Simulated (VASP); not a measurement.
# Si (P4/mbm) in VASP: further runs

The runs below take Si through single point, relaxation of cell and atoms, with PBE.

All numbers are computed with VASP 6.6.1; they aren't measurements. Logs are shortened: lines on timing, memory, paths and dates and some standing lists are left out, and cuts for length are marked.

## (1) The cell of the first run

Symmetry: P4/mbm, No. 127, tetragonal system. The conventional cell has a = 6.038 Å, b = 6.038 Å, c = 2.214 Å, α = 90.00°, β = 90.00°, γ = 90.00°. Within 2.9 Å of Si (site symmetry m2m) lie 4 Si at 2.21 to 2.22 Å. Si (site symmetry 4/m) has 6 Si at 2.21 to 2.22 Å within 2.9 Å.

## (2) Single point, PBE

The input, INCAR:

```
SYSTEM = Si
  PREC = Accurate
  ENCUT = 520
  EDIFF = 1E-6
  ISMEAR = 0
  SIGMA = 0.1
  LREAL = .False.
  LASPH = .True.
  NELM = 80
  ALGO = Normal
  ISIF = 2
  LWAVE = .False.
  LCHARG = .False.
  GGA = PE
  NBANDS = 21
```

The input, KPOINTS:

```
Automatic mesh
0
Gamma
  4 4 8
  0 0 0
```

The input, POSCAR:

```
Si
1.0
    6.0381182100      0.0000000000      0.0000000000
    0.0000000000      6.0381182100      0.0000000000
    0.0000000000      0.0000000000      2.2140843200
Si
6
Direct
    0.1767953900      0.3232046100      0.0000000000
    0.3232046100      0.8232046100      0.0000000000
    0.8232046100      0.6767953900      0.0000000000
    0.6767953900      0.1767953900      0.0000000000
    0.0000000000      0.0000000000      0.0000000000
    0.5000000000      0.5000000000      0.0000000000
```

Potentials or basis: VASP PAW PBE potentials, release 64 (Si).

Run with:

```bash
$ cat potpaw_PBE.64/Si/POTCAR > POTCAR
$ mpirun -np 1 vasp_std > vasp.out
```

OUTCAR:

```text
SYSTEM = Si
   PREC = Accurate
   ENCUT = 520
   EDIFF = 1E-6
   ISMEAR = 0
   LREAL = .False.
   LASPH = .True.
   NELM = 80
   ISIF = 2
   GGA = PE

 ion  position               nearest neighbor table
   1  0.177  0.323  0.000-   5 2.22   6 2.22   3 3.02   6 3.14   5 3.14   5 3.14   6 3.14   2 3.15
                             4 3.15   2 3.15   4 3.15
   2  0.323  0.823  0.000-   5 2.22   6 2.22   4 3.02   6 3.14   5 3.14   5 3.14   6 3.14   3 3.15
                             1 3.15   1 3.15   3 3.15
   3  0.823  0.677  0.000-   5 2.22   6 2.22   1 3.02   6 3.14   5 3.14   5 3.14   6 3.14   2 3.15
                             4 3.15   4 3.15   2 3.15
   4  0.677  0.177  0.000-   5 2.22   6 2.22   2 3.02   6 3.14   5 3.14   5 3.14   6 3.14   1 3.15
                             3 3.15   3 3.15   1 3.15
   5  0.000  0.000  0.000-   1 2.22   2 2.22   3 2.22   4 2.22   1 3.14   2 3.14   3 3.14   4 3.14
                             1 3.14   2 3.14   3 3.14   4 3.14
   6  0.500  0.500  0.000-   1 2.22   2 2.22   3 2.22   4 2.22   1 3.14   2 3.14   3 3.14   4 3.14
                             1 3.14   2 3.14   3 3.14   4 3.14

  LATTYP: Found a simple tetragonal cell.
 ALAT       =     6.0381182100
 C/A-ratio  =     0.3666844939

  Lattice vectors:

 A1 = (   6.0381182100,   0.0000000000,   0.0000000000)
 A2 = (   0.0000000000,   6.0381182100,   0.0000000000)
 A3 = (   0.0000000000,   0.0000000000,   2.2140843200)

Analysis of symmetry for initial positions (statically):
=====================================================================
 Subroutine PRICEL returns:
 Original cell was already a primitive cell.

 Routine SETGRP: Setting up the symmetry group for a
 simple tetragonal supercell.

 Subroutine GETGRP returns: Found 16 space group operations
 (whereof  8 operations were pure point group operations)
 out of a pool of 16 trial point group operations.

The static configuration has the point symmetry C_4h.
 The point group associated with its full space group is D_4h.

Analysis of symmetry for dynamics (positions and initial velocities):
=====================================================================
 Subroutine PRICEL returns:
 Original cell was already a primitive cell.

 Routine SETGRP: Setting up the symmetry group for a
 simple tetragonal supercell.

 Subroutine GETGRP returns: Found 16 space group operations
 (whereof  8 operations were pure point group operations)
 out of a pool of 16 trial point group operations.

The dynamic configuration has the point symmetry C_4h.
 The point group associated with its full space group is D_4h.

 Subroutine INISYM returns: Found 16 space group operations
 (whereof  8 operations are pure point group operations),
 and found     1 'primitive' translations

----------------------------------------------------------------------------------------

                                     Primitive cell

  volume of cell :      80.7230

  direct lattice vectors                    reciprocal lattice vectors
     6.038118210  0.000000000  0.000000000     0.165614512  0.000000000  0.000000000
     0.000000000  6.038118210  0.000000000     0.000000000  0.165614512  0.000000000
     0.000000000  0.000000000  2.214084320     0.000000000  0.000000000  0.451653982

  length of vectors
     6.038118210  6.038118210  2.214084320     0.165614512  0.165614512  0.451653982

  position of ions in fractional coordinates (direct lattice)
     0.176795390  0.323204610  0.000000000
     0.323204610  0.823204610  0.000000000
     0.823204610  0.676795390  0.000000000
     0.676795390  0.176795390  0.000000000
     0.000000000  0.000000000  0.000000000
     0.500000000  0.500000000  0.000000000

  ion indices of the primitive-cell ions
   primitive index   ion index
                 1           1
                 2           2
                 3           3
                 4           4
                 5           5
                 6           6

----------------------------------------------------------------------------------------

 KPOINTS: Automatic mesh

Automatic generation of k-mesh.
 Grid dimensions read from file:
 generate k-points for:    4    4    8

 Generating k-lattice:

  Cartesian coordinates                     Fractional coordinates (reciprocal lattice)
     0.041403628  0.000000000  0.000000000     0.250000000  0.000000000  0.000000000
     0.000000000  0.041403628  0.000000000     0.000000000  0.250000000  0.000000000
     0.000000000  0.000000000  0.056456748     0.000000000  0.000000000  0.125000000

  Length of vectors
     0.041403628  0.041403628  0.056456748

  Shift w.r.t. Gamma in fractional coordinates (k-lattice)
     0.000000000  0.000000000  0.000000000

 Subroutine IBZKPT returns following result:
 ===========================================

 Found     30 irreducible k-points:

 Following reciprocal coordinates:
            Coordinates               Weight
  0.000000  0.000000  0.000000      1.000000
  0.250000  0.000000  0.000000      4.000000
  0.500000  0.000000  0.000000      2.000000
  0.250000  0.250000  0.000000      4.000000
  0.500000  0.250000  0.000000      4.000000
  0.500000  0.500000  0.000000      1.000000
[... 16 lines left out ...]
  0.500000  0.250000  0.375000      8.000000
  0.500000  0.500000  0.375000      2.000000
 [... further k-points ...]
   k-points           NKPTS =     30   k-points in BZ     NKDIM =     30   number of bands    NBANDS=     21
   number of dos      NEDOS =    301   number of ions     NIONS =      6
   total plane-waves  NPLWV =  36864
   dimension x,y,z NGX =    48 NGY =   48 NGZ =   16
   dimension x,y,z NGXF=    96 NGYF=   96 NGZF=   32
   ions per type =               6
   NGX,Y,Z   is equivalent  to a cutoff of  13.22, 13.22, 12.01 a.u.
   NGXF,Y,Z  is equivalent  to a cutoff of  26.43, 26.43, 24.03 a.u.
 SYSTEM =  Si
   PREC   = accura    normal or accurate (medium, high low for compatibility)
   ISTART =      0    job   : 0-new  1-cont  2-samecut
   ICHARG =      2    charge: 1-file 2-atom 10-const
   ISPIN  =      1    spin polarized calculation?
   LNONCOLLINEAR =      F non collinear calculations
   LSORBIT =      F    spin-orbit coupling
   LASPH  =      T    aspherical Exc in radial PAW
   ENCUT  =  520.0 eV  38.22 Ry    6.18 a.u.  11.23 11.23  4.12*2*pi/ulx,y,z
   NELM   =     80;   NELMIN=  2; NELMDL= -5     # of ELM steps
   EDIFF  = 0.1E-05   stopping-criterion for ELM
   LREAL  =      F    real-space projection
   EDIFFG = 0.1E-04   stopping-criterion for IOM
   NSW    =      0    number of steps for IOM
   IBRION =     -1    ionic relax: 0-MD 1-quasi-New 2-CG
   NFREE  =      0    steps in history (QN), initial steepest desc. (CG)
   ISIF   =      2    stress and relaxation
   ISYM   =      2    0-nonsym 1-usesym 2-fastsym
   POTIM  = 0.5000    time-step for ionic-motion
   TEBEG  =    0.0;   TEEND  =   0.0 temperature during run
   PSTRESS=    0.0 pullay stress
   NELECT =      24.0000    total number of electrons
   NUPDOWN=      -1.0000    fix difference up-down
   EMIN   =  10.00;   EMAX   =-10.00  energy-range for DOS
   EFERMI =   0.00;   METHOD = LEGACY
   ISMEAR =     0;   SIGMA  =   0.10  broadening in eV -4-tet -1-fermi 0-gaus
   EFERMI_NEDOS =   21; number of points for ismear=-14 and -15
   IALGO  =     38    algorithm
   IMIX   =      4    mixing-type and parameters
     AMIX     =   0.40;   BMIX     =  1.00
     AMIX_MAG =   1.60;   BMIX_MAG =  1.00
  volume/ion in A,a.u.               =      13.45        90.79
  Fermi-wavevector in a.u.,A,eV,Ry     =   1.092646  2.064801 16.243657  1.193875
  Thomas-Fermi vector in A             =   2.228916
   LORBIT       =      0    0 simple, 1 ext, 2 COOP (PROOUT), +10 PAW based schemes
   GGA     = PE    functional components
   LHFCALC =     F    Hartree Fock is set to
   AEXX    =    0.0000 exact exchange contribution
   IVDW    =     0    specifies the selected vdW correction
   LEPSILON=     F    determine dielectric tensor
   LRPA    =     F    only Hartree local field effects (RPA)
 non-spin polarized calculation
 Gauss-broadening in eV      SIGMA  =   0.10
  energy-cutoff  :      520.00
  volume of cell :       80.72
 maximum number of plane-waves:      2193
 NGX is ok and might be reduce to    48
   NGX = 23   NGY = 23   NGZ =  9

 number of electron      23.9999999 magnetization

 Free energy of the ion-electron system (eV)
  ---------------------------------------------------
  ext. energy  EPLUGINS =         0.00000000
  ---------------------------------------------------
  free energy    TOTEN  =       -25.94434232 eV

  energy without entropy =      -25.92560157  energy(sigma->0) =      -25.93497194

 E-fermi :  10.5773     XC(G=0): -11.2663

 val. band max:       10.5728306990   @ k =   0.2500   0.0000   0.1250
 cond. band min:      10.6226657393   @ k =   0.5000   0.2500   0.1250
 fundamental gap:      0.0498350403
 Fermi energy:        10.5773033849

 k-point     1 :       0.0000    0.0000    0.0000
  band No.  band energies     occupation
      1      -4.7364      2.00000
      2      -2.1651      2.00000
      3      -0.9960      2.00000
      4      -0.9960      2.00000
      5       0.7250      2.00000
      6       3.2045      2.00000
[... 13 lines left out ...]
     20      16.4719      0.00000
     21      17.1096      0.00000

 k-point     2 :       0.2500    0.0000    0.0000
  band No.  band energies     occupation
      1      -4.5195      2.00000
      2      -2.9295      2.00000
      3      -0.8035      2.00000
      4      -0.3942      2.00000
      5       0.5605      2.00000
      6       1.9467      2.00000
[... 13 lines left out ...]
     20      19.1489      0.00000
     21      19.2682      0.00000
[... 487 lines left out ...]
      5       5.8789      2.00000
      6       5.8789      2.00000
[... 13 lines left out ...]
     20      14.9793      0.00000
     21      16.2492      0.00000

 k-point    24 :       0.5000    0.5000    0.3750
  band No.  band energies     occupation
      1       0.4875      2.00000
      2       0.4875      2.00000
      3       2.1692      2.00000
      4       2.1692      2.00000
      5       7.1309      2.00000
      6       7.1309      2.00000
[... 13 lines left out ...]
     20      15.2423      0.00000
     21      16.9390      0.00000

 [... further k-points ...]

------------------------ aborting loop because EDIFF is reached ----------------------------------------

  FORCE on cell =-STRESS in cart. coord.  units (eV):
  Direction    XX          YY          ZZ          XY          YZ          ZX
  --------------------------------------------------------------------------------------
  -------------------------------------------------------------------------------------
  Total       21.1306896     21.1306896     29.1913662      0.0000000      0.0000000      0.0000000
  in kB      419.3985011    419.3985011    579.3855045      0.0000000      0.0000000      0.0000000
  external PRESSURE =     472.7275022 kB  Pullay stress =       0.0000000 kB

 VOLUME and BASIS-vectors are now :
 -----------------------------------------------------------------------------
  energy-cutoff  :      520.00
  volume of cell :       80.72
      direct lattice vectors                 reciprocal lattice vectors
     6.038118210  0.000000000  0.000000000     0.165614512  0.000000000  0.000000000
     0.000000000  6.038118210  0.000000000     0.000000000  0.165614512  0.000000000
     0.000000000  0.000000000  2.214084320     0.000000000  0.000000000  0.451653982

 POSITION                                       TOTAL-FORCE (eV/Angst)
 -----------------------------------------------------------------------------------
      1.06751      1.95155      0.00000        -1.111888      1.111888      0.000000
      1.95155      4.97061      0.00000         1.111888      1.111888     -0.000000
      4.97061      4.08657      0.00000         1.111888     -1.111888     -0.000000
      4.08657      1.06751      0.00000        -1.111888     -1.111888      0.000000
      0.00000      0.00000      0.00000         0.000000      0.000000     -0.000000
      3.01906      3.01906      0.00000         0.000000      0.000000     -0.000000
 -----------------------------------------------------------------------------------
    total drift:                               -0.000000     -0.000000      0.000000

  FREE ENERGIE OF THE ION-ELECTRON SYSTEM (eV)
  ---------------------------------------------------
  free  energy   TOTEN  =       -25.9443423181 eV

  energy  without entropy=      -25.9256015703  energy(sigma->0) =      -25.93497194
```

It took 30 s on 1 thread of Intel Xeon 6975P-C, shared host; peak memory 0.19 GiB.

What came out:

```
Free energy            : -25.9443 eV
Pressure               : 47.3 GPa
Largest force          : 1.572 eV/Å
Band gap on the k mesh : zero (band 12 reaches 11.73 eV, above the bottom of band 13 at 9.48 eV)
```

Forces on the atoms (eV/Å):
```
Si  -1.112  1.112  0.000
Si   1.112  1.112  0.000
Si   1.112 -1.112  0.000
Si  -1.112 -1.112  0.000
Si   0.000  0.000  0.000
Si   0.000  0.000  0.000
```

Levels at points of the mesh, in eV from the Fermi level:
| k point | band 9 | band 10 | band 11 | band 12 | band 13 | band 14 | band 15 | band 16 |
| --- | --- | --- | --- | --- | --- | --- | --- | --- |
| (0.00, 0.00, 0.00) | -6.09 | -0.66 | 0.26 | 0.26 | 0.85 | 3.16 | 3.16 | 3.49 |
| (0.50, 0.00, 0.00) | -2.81 | -2.81 | -2.45 | -2.45 | 1.47 | 1.47 | 2.87 | 2.87 |
| (0.50, 0.50, 0.00) | -3.84 | -3.84 | -2.48 | -2.48 | 1.40 | 1.40 | 2.32 | 2.32 |
| (0.00, 0.00, 0.50) | -3.73 | -2.06 | -1.78 | -1.78 | -0.96 | 0.21 | 1.26 | 1.26 |
| (0.50, 0.00, 0.50) | -3.26 | -3.26 | -2.90 | -2.90 | 0.78 | 0.78 | 2.69 | 2.69 |
| (0.50, 0.50, 0.50) | -1.45 | -1.45 | -1.27 | -1.27 | 1.42 | 1.42 | 2.04 | 2.04 |

Caveat: forces of over 1 eV/Å act on the atoms, so gaps and moduli don't describe the material at rest.

## (3) Single point, PBE

This run uses another cell than the first one, of 17.16 Å³/atom, 1.276 times its volume.

The input, INCAR:

```
ALGO = Normal ; EDIFF = 1E-6
ENCUT = 520 ; GGA = PE
ISIF = 2 ; ISMEAR = 0
LASPH = True ; LCHARG = False
LREAL = False ; LWAVE = False
NBANDS = 21 ; NELM = 80
PREC = Accurate ; SIGMA = 0.1
```

The input, KPOINTS:

```
k-points
0
Gamma
  4 4 8
```

The input, POSCAR:

```
Si
1.0
    6.3573697100      0.0000000000      0.0000000000
    0.0000000000      6.3573697100      0.0000000000
    0.0000000000      0.0000000000      2.5476850917
Si
6
Direct
    0.1341962643      0.3658037357      0.0000000000
    0.3658037357      0.8658037357      0.0000000000
    0.8658037357      0.6341962643      0.0000000000
    0.6341962643      0.1341962643      0.0000000000
    0.0000000000      0.0000000000      0.0000000000
    0.5000000000      0.5000000000      0.0000000000
```

Potentials or basis: VASP PAW PBE potentials, release 64 (Si).

Run with:

```bash
$ cat potpaw_PBE.64/Si/POTCAR > POTCAR
$ mpirun -np 1 vasp_std > vasp.out
```

OUTCAR:

```text
EDIFF = 1E-6
   ENCUT = 520
   GGA = PE
   ISIF = 2
   ISMEAR = 0
   LASPH = True
   LREAL = False
   NELM = 80
   PREC = Accurate

 ion  position               nearest neighbor table
   1  0.134  0.366  0.000-   3 2.41   5 2.48   6 2.48
   2  0.366  0.866  0.000-   4 2.41   5 2.48   6 2.48
   3  0.866  0.634  0.000-   1 2.41   5 2.48   6 2.48
   4  0.634  0.134  0.000-   2 2.41   5 2.48   6 2.48
   5  0.000  0.000  0.000-   1 2.48   2 2.48   3 2.48   4 2.48
   6  0.500  0.500  0.000-   1 2.48   2 2.48   3 2.48   4 2.48

  LATTYP: Found a simple tetragonal cell.
 ALAT       =     6.3573697100
 C/A-ratio  =     0.4007451521

  Lattice vectors:

 A1 = (   6.3573697100,   0.0000000000,   0.0000000000)
 A2 = (   0.0000000000,   6.3573697100,   0.0000000000)
 A3 = (   0.0000000000,   0.0000000000,   2.5476850917)

Analysis of symmetry for initial positions (statically):
=====================================================================
 Subroutine PRICEL returns:
[... 183 lines left out ...]

 val. band max:        7.4575316983   @ k =   0.5000   0.2500   0.1250
 cond. band min:       7.4785036196   @ k =   0.0000   0.0000   0.5000
 fundamental gap:      0.0209719213
 Fermi energy:         7.4723767978

 k-point     1 :       0.0000    0.0000    0.0000
  band No.  band energies     occupation
      1      -5.2943      2.00000
      2      -2.5761      2.00000
      3      -2.3591      2.00000
      4      -1.4680      2.00000
      5      -1.4680      2.00000
      6       0.5664      2.00000
[... 565 lines left out ...]
     20      12.8041      0.00000
     21      12.8839      0.00000

 [... further k-points ...]

------------------------ aborting loop because EDIFF is reached ----------------------------------------

  FORCE on cell =-STRESS in cart. coord.  units (eV):
  Direction    XX          YY          ZZ          XY          YZ          ZX
  --------------------------------------------------------------------------------------
  -------------------------------------------------------------------------------------
  Total       -0.0360884     -0.0360884     -0.0626970      0.0000000      0.0000000      0.0000000
  in kB       -0.5615365     -0.5615365     -0.9755660      0.0000000      0.0000000      0.0000000
  external PRESSURE =      -0.6995463 kB  Pullay stress =       0.0000000 kB

 VOLUME and BASIS-vectors are now :
 -----------------------------------------------------------------------------
  energy-cutoff  :      520.00
  volume of cell :      102.97
      direct lattice vectors                 reciprocal lattice vectors
     6.357369710  0.000000000  0.000000000     0.157297758  0.000000000  0.000000000
     0.000000000  6.357369710  0.000000000     0.000000000  0.157297758  0.000000000
     0.000000000  0.000000000  2.547685092     0.000000000  0.000000000  0.392513189

 POSITION                                       TOTAL-FORCE (eV/Angst)
 -----------------------------------------------------------------------------------
      0.85314      2.32555      0.00000        -0.007025      0.007025     -0.000000
      2.32555      5.50423      0.00000         0.007025      0.007025      0.000000
      5.50423      4.03182      0.00000         0.007025     -0.007025      0.000000
      4.03182      0.85314      0.00000        -0.007025     -0.007025      0.000000
      0.00000      0.00000      0.00000         0.000000      0.000000      0.000000
      3.17868      3.17868      0.00000         0.000000      0.000000      0.000000
 -----------------------------------------------------------------------------------
    total drift:                               -0.000000      0.000000      0.000000

  FREE ENERGIE OF THE ION-ELECTRON SYSTEM (eV)
  ---------------------------------------------------
  free  energy   TOTEN  =       -30.3680503202 eV

  energy  without entropy=      -30.3466619063  energy(sigma->0) =      -30.35735611
```

stdout:

```text
POSCAR found type information on POSCAR Si
 POSCAR found :  1 types and       6 ions
 scaLAPACK will be used
 LDA part: xc-table for (Slater+PW92), standard interpolation
 POSCAR, INCAR and KPOINTS ok, starting setup
 FFT: planning ... GRIDC
 FFT: planning ... GRID_SOFT
 FFT: planning ... GRID
 WAVECAR not read
 entering main loop
```

It took 36 s on 1 thread of Intel Xeon 6975P-C, shared host; peak memory 0.21 GiB.

Results:

- Free energy: -30.3681 eV
- Pressure: -0.1 GPa
- Largest force: 0.010 eV/Å
- Band gap on the k mesh: zero (band 12 reaches 9.20 eV, above the bottom of band 13 at 5.87 eV)

Forces on the atoms (eV/Å):
```
Si  -0.007  0.007  0.000
Si   0.007  0.007  0.000
Si   0.007 -0.007  0.000
Si  -0.007 -0.007  0.000
Si   0.000  0.000  0.000
Si   0.000  0.000  0.000
```

(Continued in part 2 of 2.)
